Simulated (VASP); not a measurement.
# KCrO3 (Pm-3m) in VASP: single point with r2SCAN+U

Aim: the single point of KCrO3 with r2SCAN+U.

Program: VASP 6.6.1. These are calculated values, not measurements. Logs are shortened: lines on timing, memory, paths and dates and some standing lists are left out, and cuts for length are marked.

### 1 The crystal as given

The structure is cubic, space group Pm-3m (No. 221). The conventional cell has a = 3.799 Å, b = 3.799 Å, c = 3.799 Å, α = 90.00°, β = 90.00°, γ = 90.00°. Around Cr (site symmetry m-3m) lie 6 O at 1.90 Å. Around O (site symmetry 4/mmm) lie 2 Cr at 1.90 Å. K (site symmetry m-3m) has 12 O at 2.69 Å as nearest neighbours.

The cell was built by a generator and needn't be a form met in nature.

### 2 Single point, r2SCAN+U, collinear spin, typed start

POSCAR

```
KCrO3
1.0
    3.7987937200      0.0000000000      0.0000000000
    0.0000000000      3.7987937200      0.0000000000
    0.0000000000      0.0000000000      3.7987937200
Cr O K
1 3 1
Direct
    0.0000000000      0.0000000000      0.0000000000
    0.5000000000      0.0000000000      0.0000000000
    0.0000000000      0.5000000000      0.0000000000
    0.0000000000      0.0000000000      0.5000000000
    0.5000000000      0.5000000000      0.5000000000
```

INCAR.step1

```
SYSTEM = KCrO3
PREC     = Accurate       ! precision mode
ENCUT    = 520            ! plane-wave cutoff, eV
ISMEAR   = -1             ! smearing method
SIGMA    = 0.1            ! smearing width, eV
LREAL    = .FALSE.        ! projectors in reciprocal space
LASPH    = .TRUE.         ! aspherical terms in the spheres
NELM     = 150            ! most SCF steps
ISPIN    = 2              ! spin polarisation
MAGMOM   = 1 0 0 0 0      ! initial moments
LMAXMIX  = 4              ! l up to which the mixer works
LDAU     = .TRUE.         ! DFT+U
LDAUTYPE = 2            
LDAUL    = 2 -1 -1        ! shell
LDAUU    = 5.81 0 0       ! U, eV
LDAUJ    = 0 0 0        
NBANDS   = 32             ! bands
GGA      = PE             ! functional
ALGO     = Normal         ! electronic algorithm
EDIFF    = 1E-4           ! SCF threshold, eV
LWAVE    = .TRUE.         ! write WAVECAR
LCHARG   = .FALSE.        ! write CHGCAR
```

INCAR.step2

```
SYSTEM = KCrO3
PREC     = Accurate       ! precision mode
ENCUT    = 520            ! plane-wave cutoff, eV
EDIFF    = 1E-7           ! SCF threshold, eV
ISMEAR   = -1             ! smearing method
SIGMA    = 0.1            ! smearing width, eV
LREAL    = .FALSE.        ! projectors in reciprocal space
LASPH    = .TRUE.         ! aspherical terms in the spheres
NELM     = 150            ! most SCF steps
ALGO     = Normal         ! electronic algorithm
ISIF     = 2              ! what is computed and relaxed
LWAVE    = .FALSE.        ! write WAVECAR
LCHARG   = .FALSE.        ! write CHGCAR
ISPIN    = 2              ! spin polarisation
MAGMOM   = 1 0 0 0 0      ! initial moments
LORBIT   = 11             ! projections on sites
LMAXMIX  = 4              ! l up to which the mixer works
LDAU     = .TRUE.         ! DFT+U
LDAUTYPE = 2            
LDAUL    = 2 -1 -1        ! shell
LDAUU    = 5.81 0 0       ! U, eV
LDAUJ    = 0 0 0        
LDAUPRINT= 1            
METAGGA  = R2SCAN         ! meta-GGA
LMIXTAU  = .TRUE.       
NBANDS   = 32             ! bands
ISTART   = 1
```

KPOINTS

```
regular mesh
0
G
  6 6 6
  0 0 0
```

Potentials or basis: VASP PAW PBE potentials, release 64 (Cr_pv, O, K_sv).

Command:

```bash
cat potpaw_PBE.64/Cr_pv/POTCAR potpaw_PBE.64/O/POTCAR potpaw_PBE.64/K_sv/POTCAR > POTCAR
cp INCAR.step1 INCAR
mpirun -np 1 vasp_std > vasp.out
cp INCAR.step2 INCAR
mpirun -np 1 vasp_std > vasp.out
```

OUTCAR:

```text
SYSTEM = KCrO3
   PREC = Accurate
   ENCUT = 520
   EDIFF = 1E-7
   ISMEAR = -1
   LREAL = .FALSE.
   LASPH = .TRUE.
   NELM = 150
   ISIF = 2
   ISPIN = 2
   LORBIT = 11
   METAGGA = R2SCAN
   ISTART = 1

 ion  position               nearest neighbor table
   1  0.000  0.000  0.000-   2 1.90   3 1.90   4 1.90   4 1.90   3 1.90   2 1.90   5 3.29   5 3.29
                             5 3.29   5 3.29   5 3.29   5 3.29   5 3.29   5 3.29
   2  0.500  0.000  0.000-   1 1.90   1 1.90   5 2.69   5 2.69   5 2.69   5 2.69
   3  0.000  0.500  0.000-   1 1.90   1 1.90   5 2.69   5 2.69   5 2.69   5 2.69
   4  0.000  0.000  0.500-   1 1.90   1 1.90   5 2.69   5 2.69   5 2.69   5 2.69
   5  0.500  0.500  0.500-   2 2.69   3 2.69   4 2.69   2 2.69   3 2.69   2 2.69   4 2.69   2 2.69
                             3 2.69   4 2.69   3 2.69   4 2.69   1 3.29   1 3.29   1 3.29   1 3.29

  LATTYP: Found a simple cubic cell.
 ALAT       =     3.7987937200

  Lattice vectors:

 A1 = (   3.7987937200,   0.0000000000,   0.0000000000)
 A2 = (   0.0000000000,   3.7987937200,   0.0000000000)
 A3 = (   0.0000000000,   0.0000000000,   3.7987937200)

Analysis of symmetry for initial positions (statically):
=====================================================================
 Subroutine PRICEL returns:
 Original cell was already a primitive cell.

 Routine SETGRP: Setting up the symmetry group for a
 simple cubic supercell.

 Subroutine GETGRP returns: Found 48 space group operations
 (whereof 48 operations were pure point group operations)
 out of a pool of 48 trial point group operations.

The static configuration has the point symmetry O_h .

Analysis of symmetry for dynamics (positions and initial velocities):
=====================================================================
 Subroutine PRICEL returns:
 Original cell was already a primitive cell.

 Routine SETGRP: Setting up the symmetry group for a
 simple cubic supercell.

 Subroutine GETGRP returns: Found 48 space group operations
 (whereof 48 operations were pure point group operations)
 out of a pool of 48 trial point group operations.

The dynamic configuration has the point symmetry O_h .

Analysis of structural, dynamic, and magnetic symmetry:
=====================================================================
 Subroutine PRICEL returns:
 Original cell was already a primitive cell.

 Routine SETGRP: Setting up the symmetry group for a
 simple cubic supercell.

 Subroutine GETGRP returns: Found 48 space group operations
 (whereof 48 operations were pure point group operations)
 out of a pool of 48 trial point group operations.

The overall configuration has the point symmetry O_h .

 Subroutine INISYM returns: Found 48 space group operations
 (whereof 48 operations are pure point group operations),
 and found     1 'primitive' translations

----------------------------------------------------------------------------------------

                                     Primitive cell

  volume of cell :      54.8198

  direct lattice vectors                    reciprocal lattice vectors
     3.798793720  0.000000000  0.000000000     0.263241459  0.000000000  0.000000000
     0.000000000  3.798793720  0.000000000     0.000000000  0.263241459  0.000000000
     0.000000000  0.000000000  3.798793720     0.000000000  0.000000000  0.263241459

  length of vectors
     3.798793720  3.798793720  3.798793720     0.263241459  0.263241459  0.263241459

  position of ions in fractional coordinates (direct lattice)
     0.000000000  0.000000000  0.000000000
     0.500000000  0.000000000  0.000000000
     0.000000000  0.500000000  0.000000000
     0.000000000  0.000000000  0.500000000
     0.500000000  0.500000000  0.500000000

  ion indices of the primitive-cell ions
   primitive index   ion index
                 1           1
                 2           2
                 3           3
                 4           4
[... 91 lines left out ...]
  Thomas-Fermi vector in A             =   2.577780
   LORBIT       =     11    0 simple, 1 ext, 2 COOP (PROOUT), +10 PAW based schemes
 LDA+U is selected, type is set to LDAUTYPE =  2
   angular momentum for each species LDAUL =     2   -1   -1
   U (eV)           for each species LDAUU =   5.8  0.0  0.0
   J (eV)           for each species LDAUJ =   0.0  0.0  0.0
   METAGGA = R2SCAN    functional components
   LHFCALC =     F    Hartree Fock is set to
   AEXX    =    0.0000 exact exchange contribution
   IVDW    =     0    specifies the selected vdW correction
   LEPSILON=     F    determine dielectric tensor
   LRPA    =     F    only Hartree local field effects (RPA)
 spin polarized calculation
  energy-cutoff  :      520.00
  volume of cell :       54.82
 maximum number of plane-waves:      1498
   NGX = 15   NGY = 15   NGZ = 15

atom =   1  type =  1  l = 2

 onsite density matrix

spin component  1

  0.8587  0.0000  0.0000 -0.0000  0.0000
  0.0000  0.8587 -0.0000 -0.0000 -0.0000
  0.0000 -0.0000  0.3450  0.0000  0.0000
 -0.0000 -0.0000  0.0000  0.8587  0.0000
  0.0000 -0.0000  0.0000  0.0000  0.3450

spin component  2

  0.0623  0.0000 -0.0000  0.0000 -0.0000
  0.0000  0.0623 -0.0000  0.0000  0.0000
 -0.0000 -0.0000  0.2568 -0.0000  0.0000
  0.0000  0.0000 -0.0000  0.0623 -0.0000
 -0.0000  0.0000  0.0000 -0.0000  0.2568

 occupancies and eigenvectors

  o =  0.0623  v =  0.0000  0.0000  0.0000  0.0000  0.0000  0.8785  0.4763  0.0000 -0.0360 -0.0000      0.0000  0.0000  0.0000  0.0000  0.0000  0.0000  0.0000  0.0000  0.0000  0.0000
  o =  0.0623  v =  0.0000  0.0000  0.0000  0.0000  0.0000  0.4773 -0.8784 -0.0000  0.0250  0.0000      0.0000  0.0000  0.0000  0.0000  0.0000  0.0000  0.0000  0.0000  0.0000  0.0000
  o =  0.0623  v =  0.0000  0.0000  0.0000  0.0000  0.0000 -0.0197 -0.0392 -0.0000 -0.9990 -0.0000      0.0000  0.0000  0.0000  0.0000  0.0000  0.0000  0.0000  0.0000  0.0000  0.0000
  o =  0.2568  v =  0.0000  0.0000  0.0000  0.0000  0.0000  0.0000  0.0000 -0.0879 -0.0000  0.9961      0.0000  0.0000  0.0000  0.0000  0.0000  0.0000  0.0000  0.0000  0.0000  0.0000
  o =  0.2568  v =  0.0000  0.0000  0.0000  0.0000  0.0000  0.0000  0.0000 -0.9961  0.0000 -0.0879      0.0000  0.0000  0.0000  0.0000  0.0000  0.0000  0.0000  0.0000  0.0000  0.0000
  o =  0.3450  v =  0.0000  0.0000  0.0010 -0.0000  1.0000  0.0000  0.0000  0.0000  0.0000  0.0000      0.0000  0.0000  0.0000  0.0000  0.0000  0.0000  0.0000  0.0000  0.0000  0.0000
  o =  0.3450  v =  0.0000 -0.0000 -1.0000  0.0000  0.0010  0.0000  0.0000  0.0000  0.0000  0.0000      0.0000  0.0000  0.0000  0.0000  0.0000  0.0000  0.0000  0.0000  0.0000  0.0000
  o =  0.8587  v =  0.0000 -0.8855  0.0000  0.4647  0.0000  0.0000  0.0000  0.0000  0.0000  0.0000      0.0000  0.0000  0.0000  0.0000  0.0000  0.0000  0.0000  0.0000  0.0000  0.0000
  o =  0.8587  v =  0.0000  0.4647  0.0000  0.8855 -0.0000  0.0000  0.0000  0.0000  0.0000  0.0000      0.0000  0.0000  0.0000  0.0000  0.0000  0.0000  0.0000  0.0000  0.0000  0.0000
  o =  0.8587  v =  1.0000  0.0000  0.0000  0.0000  0.0000  0.0000  0.0000  0.0000  0.0000  0.0000      0.0000  0.0000  0.0000  0.0000  0.0000  0.0000  0.0000  0.0000  0.0000  0.0000

 number of electron      38.9999965 magnetization       1.0000384

 Free energy of the ion-electron system (eV)
  ---------------------------------------------------
  ext. energy  EPLUGINS =         0.00000000
  ---------------------------------------------------
  free energy    TOTEN  =       -42.81817340 eV

  energy without entropy =      -42.68242605  energy(sigma->0) =      -42.75029972

 E-fermi :   2.7031     XC(G=0): -11.9973

 val. band max:        2.6995728015   @ k =   0.3333   0.3333   0.3333
 cond. band min:       2.7113050732   @ k =   0.3333   0.3333   0.1667
 fundamental gap:      0.0117322716
 Fermi energy:         2.7031418061

 spin component 1

 k-point     1 :       0.0000    0.0000    0.0000
  band No.  band energies     occupation
      1     -43.4425      1.00000
      2     -43.4422      1.00000
      3     -43.4422      1.00000
      4     -25.5993      1.00000
      5     -15.9585      1.00000
      6     -14.5734      1.00000
[... 669 lines left out ...]
     30      16.1878      0.00000
     31      16.2869      0.00000
 Fermi energy:         2.7031418061

 spin component 2

 k-point     1 :       0.0000    0.0000    0.0000
  band No.  band energies     occupation
      1     -40.0160      1.00000
      2     -40.0159      1.00000
      3     -40.0159      1.00000
      4     -25.6137      1.00000
      5     -16.8801      1.00000
      6     -15.5987      1.00000
[... 669 lines left out ...]
     30      16.1848      0.00000
     31      16.2927      0.00000
 [bands above 31 left out]

------------------------ aborting loop because EDIFF is reached ----------------------------------------

  FORCE on cell =-STRESS in cart. coord.  units (eV):
  Direction    XX          YY          ZZ          XY          YZ          ZX
  --------------------------------------------------------------------------------------
  -------------------------------------------------------------------------------------
  Total        5.3755924      5.3755924      5.3755924     -0.0000000     -0.0000000      0.0000000
  in kB      157.1085353    157.1085353    157.1085353     -0.0000000     -0.0000000      0.0000000
  external PRESSURE =     157.1085353 kB  Pullay stress =       0.0000000 kB

 VOLUME and BASIS-vectors are now :
 -----------------------------------------------------------------------------
  energy-cutoff  :      520.00
  volume of cell :       54.82
      direct lattice vectors                 reciprocal lattice vectors
     3.798793720  0.000000000  0.000000000     0.263241459  0.000000000  0.000000000
     0.000000000  3.798793720  0.000000000     0.000000000  0.263241459  0.000000000
     0.000000000  0.000000000  3.798793720     0.000000000  0.000000000  0.263241459

 POSITION                                       TOTAL-FORCE (eV/Angst)
 -----------------------------------------------------------------------------------
      0.00000      0.00000      0.00000         0.000000      0.000000      0.000000
      1.89940      0.00000      0.00000         0.000000      0.000000      0.000000
      0.00000      1.89940      0.00000         0.000000      0.000000      0.000000
      0.00000      0.00000      1.89940         0.000000      0.000000      0.000000
      1.89940      1.89940      1.89940         0.000000      0.000000      0.000000
 -----------------------------------------------------------------------------------
    total drift:                               -0.000000      0.000000     -0.000000

  FREE ENERGIE OF THE ION-ELECTRON SYSTEM (eV)
  ---------------------------------------------------
  free  energy   TOTEN  =       -42.8181733987 eV

  energy  without entropy=      -42.6824260454  energy(sigma->0) =      -42.75029972

 total charge

# of ion       s       p       d       tot
------------------------------------------
    1        0.568   6.464   3.930  10.962
    2        1.583   3.433   0.000   5.017
    3        1.583   3.433   0.000   5.017
    4        1.583   3.433   0.000   5.017
    5        1.969   5.714   0.059   7.742
--------------------------------------------------
tot          7.287  22.479   3.988  33.754

 magnetization (x)

# of ion       s       p       d       tot
------------------------------------------
    1        0.083   0.036   2.561   2.680
    2       -0.010  -0.468   0.000  -0.478
    3       -0.010  -0.468   0.000  -0.478
    4       -0.010  -0.468   0.000  -0.478
    5        0.002  -0.007   0.003  -0.002
--------------------------------------------------
tot          0.056  -1.376   2.564   1.245
```

It took 4.5 min on 1 thread of Intel Xeon Platinum 8488C (Sapphire Rapids), shared host; peak memory 0.22 GiB.

What came out:

```yaml
Free_energy: -42.8182 eV
Pressure: 15.7 GPa
Band_gap_on_the_k_mesh: none (metal or under the smearing width)
Net_moment: 1.00 μB per cell
Site_moments: Cr +2.68; O -0.48; K -0.00 μB
Valence_electrons_inside_the_program's_atomic_spheres: Cr 10.96; O 5.02; K 7.74
```

Eigenvalues of the final occupation matrices:
| site | spin | trace | eigenvalues |
| --- | --- | --- | --- |
| site 1 d | 1 | 3.27 | 0.34 0.34 0.86 0.86 0.86 |
| site 1 d | 2 | 0.70 | 0.06 0.06 0.06 0.26 0.26 |

Caveat: the PAW data sets were made with another functional, which shifts forces and pressure a little; a cell with one magnetic atom can't hold antiferromagnetic order, which such compounds often take.
